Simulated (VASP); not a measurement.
These are LDA (Ceperley-Alder, Perdew-Zunger), VASP's LDA PAW potentials (set 64) (plane waves; VASP 6.6.1) values and carry that method's errors.

A VASP calculation is set up with these files.

### KPOINTS
```
Automatic mesh
0
Gamma
5 5 7
0 0 0
```

### INCAR
```
EDIFFG = -0.02   ! ionic stop
LREAL = .False.   ! projection in real space or not
SYSTEM = ZnF2
PREC = Accurate
PSTRESS = 450   ! kbar
LASPH = .True.
EDIFF = 1E-6
LMAXMIX = 4   ! l cut-off of mixed one-centre charges
ISMEAR = 0   ! Gaussian
ALGO = Normal
IBRION = 2
LWAVE = .False.
NELM = 100   ! most electronic steps
LCHARG = .False.
NSW = 40   ! most ionic steps
ENCUT = 620   ! plane-wave cut-off (eV)
ISIF = 3   ! ions, shape and volume
SIGMA = 0.05
```

File POSCAR:
```
ZnF2
1.0
  4.2344426479   0.0000000000   0.0000000000
  0.0000000000   4.2344426479   0.0000000000
  0.0000000000   0.0000000000   3.0049628158
Zn F
2 4
direct
  0.0000000000   0.0000000000   0.0000000000
  0.5000000000   0.5000000000   0.5000000000
  0.3045428671   0.3045428671   0.0000000000
  0.8045428671   0.1954571329   0.5000000000
  0.1954571329   0.8045428671   0.5000000000
  0.6954571329   0.6954571329   0.0000000000
```

POTCAR, in this order: Zn F (LDA.64 set). Program: vasp_std.

The resulting files:

**OSZICAR**
```
       N       E                     dE             d eps       ncg     rms          rms(c)
DAV:   1     0.654507635484E+03    0.65451E+03   -0.31515E+04  1528   0.281E+03
DAV:   2     0.400685372158E+02   -0.61444E+03   -0.58985E+03  1621   0.621E+02
DAV:   3    -0.265239390285E+02   -0.66592E+02   -0.66219E+02  1726   0.210E+02
DAV:   4    -0.279608348688E+02   -0.14369E+01   -0.14357E+01  1740   0.319E+01
DAV:   5    -0.279729842357E+02   -0.12149E-01   -0.12149E-01  1747   0.295E+00    0.252E+01
DAV:   6    -0.255461269749E+02    0.24269E+01   -0.69016E+00  2513   0.386E+01    0.164E+01
DAV:   7    -0.255710149660E+02   -0.24888E-01   -0.16342E+00  1600   0.100E+01    0.751E+00
DAV:   8    -0.255515691863E+02    0.19446E-01   -0.25377E-01  2305   0.946E+00    0.764E-01
DAV:   9    -0.255394503911E+02    0.12119E-01   -0.77251E-02  2475   0.949E+00    0.311E-01
DAV:  10    -0.255406394898E+02   -0.11891E-02   -0.13775E-02  1671   0.109E+00    0.163E-01
DAV:  11    -0.255402219109E+02    0.41758E-03   -0.24072E-03  2366   0.979E-01    0.295E-02
DAV:  12    -0.255402533856E+02   -0.31475E-04   -0.47939E-04  1719   0.203E-01    0.889E-03
DAV:  13    -0.255402530229E+02    0.36275E-06   -0.68778E-06  1821   0.887E-02
   1 F= -.10406956E+02 E0= -.10406956E+02  d E =-.104070E+02
```

### OUTCAR
```
------------------------ aborting loop because EDIFF is reached ----------------------------------------
  FORCE on cell =-STRESS in cart. coord.  units (eV):
  Direction    XX          YY          ZZ          XY          YZ          ZX
  --------------------------------------------------------------------------------------
  Total       15.0327355     15.0327355     15.1233884      0.0000000      0.0000000      0.0000000
  in kB      447.0097398    447.0097398    449.7053734      0.0000000      0.0000000      0.0000000
  external PRESSURE =      -2.0917156 kB  Pullay stress =     450.0000000 kB
  volume of cell :       53.88
      direct lattice vectors                 reciprocal lattice vectors
     4.234442648  0.000000000  0.000000000     0.236158589  0.000000000  0.000000000
     0.000000000  4.234442648  0.000000000     0.000000000  0.236158589  0.000000000
     0.000000000  0.000000000  3.004962816     0.000000000  0.000000000  0.332782820
 POSITION                                       TOTAL-FORCE (eV/Angst)
 -----------------------------------------------------------------------------------
      0.00000      0.00000      0.00000         0.000000      0.000000     -0.000000
      2.11722      2.11722      1.50248         0.000000      0.000000     -0.000000
      1.28957      1.28957      0.00000        -0.010233     -0.010233      0.000000
      3.40679      0.82765      1.50248        -0.010233      0.010233     -0.000000
      0.82765      3.40679      1.50248         0.010233     -0.010233      0.000000
      2.94487      2.94487      0.00000         0.010233      0.010233     -0.000000
 -----------------------------------------------------------------------------------
    total drift:                                0.000000      0.000000      0.000000
  FREE ENERGIE OF THE ION-ELECTRON SYSTEM (eV)
  ---------------------------------------------------
  free  energy   TOTEN  =       -25.5402530229 eV

  energy  without entropy=      -25.5402530229  energy(sigma->0) =      -25.54025302
  enthalpy is  TOTEN    =       -10.4069564278 eV   P V=       15.1332965951

 reached required accuracy - stopping structural energy minimisation
```
(Selected blocks of OUTCAR.)

The compound is ZnF2 in the rutile structure. It was relaxed first under an external pressure of 45 GPa.
